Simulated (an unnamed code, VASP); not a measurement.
# Two plane-wave programs on HfIBr

```
Hf Br I
1.0
     3.46831    0.00000    0.00000
    -1.73415    3.06494    0.00000
     0.00000    0.00000   32.00000
Hf Br I
1 1 1
Cartesian
  0.0000 -0.0011 16.0630
  0.0000 2.0304 17.9593
  1.7342 1.0356 13.9777
```

Change from the starting cell: strain along x -0.020, atoms relaxed.

Alike in both runs: functional PBE; dispersion D3(BJ); k mesh 15 × 15 × 1; occupations gaussian, width 0.1 eV; no spin polarisation.

The unnamed code relaxed the structure, and its values are those at the end. VASP's run is a single point on that final structure, the one shown.

```csv
,VASP,unnamed code
version,VASP 6.6.1,unnamed code
potentials or method,"VASP PAW PBE potentials, release 64 (Hf_pv, Br, I)","scalar-relativistic, plane waves, PAW"
plane-wave cutoff (eV),520,420
valence electrons in the cell,24,50
```

```tsv
	VASP	unnamed code	unnamed code less VASP
gap on the k mesh at the Fermi level (eV)	none	none	-
rms of the force components (eV/Å)	0.024	0.002	-0.0219
```

A gap of «none» marks a metal or a gap that the smearing closes. The two sets of potentials don't hold the same shells in valence. The unnamed code warned: «stress_scf_threshold_loose».

Spin-orbit coupling is left out, which matters for the levels of Hf, I.
